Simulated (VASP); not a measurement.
Here is the system:

```
CELL_PARAMETERS angstrom
      4.05666     0.00000     0.00000
      0.00000     4.05666     0.00000
      0.00000     0.00000     5.45208
ATOMIC_POSITIONS crystal
  Pb 0.50000 0.00000 0.78147
  Pb 0.00000 0.50000 0.21853
  O  0.54930 0.50000 0.00000
  O  0.00000 0.00000 0.00000
```

These are PBE GGA, VASP's PBE PAW potentials (set 64) (plane waves; VASP) values and carry that method's errors. Numerical set-up: 600 eV cut-off, 6×6×4 Γ-centred mesh, Gaussian smearing of 0.050 eV, potentials Pb_d O.

Without a dispersion term in the relaxation, distances and binding between the weakly bound layers, chains or molecules are unreliable, and so is what depends on them.

Give the force on each atom (eV/Å).

| atom | Fx | Fy | Fz |
|---|---|---|---|
| Pb1 | 0.112 | 0.000 | 0.074 |
| Pb2 | 0.606 | 0.000 | 0.266 |
| O3 | -1.289 | 0.000 | -0.365 |
| O4 | 0.570 | 0.000 | 0.025 |

Give the stress tensor in GPa (positive for a compressed cell).

```
1.54  0.00  1.20
0.00  0.36  0.00
1.20  0.00  0.55
```
The pressure is its mean diagonal, 0.82 GPa.

The compound is PbO in the litharge structure. This cell was strained or had an atom moved on purpose.
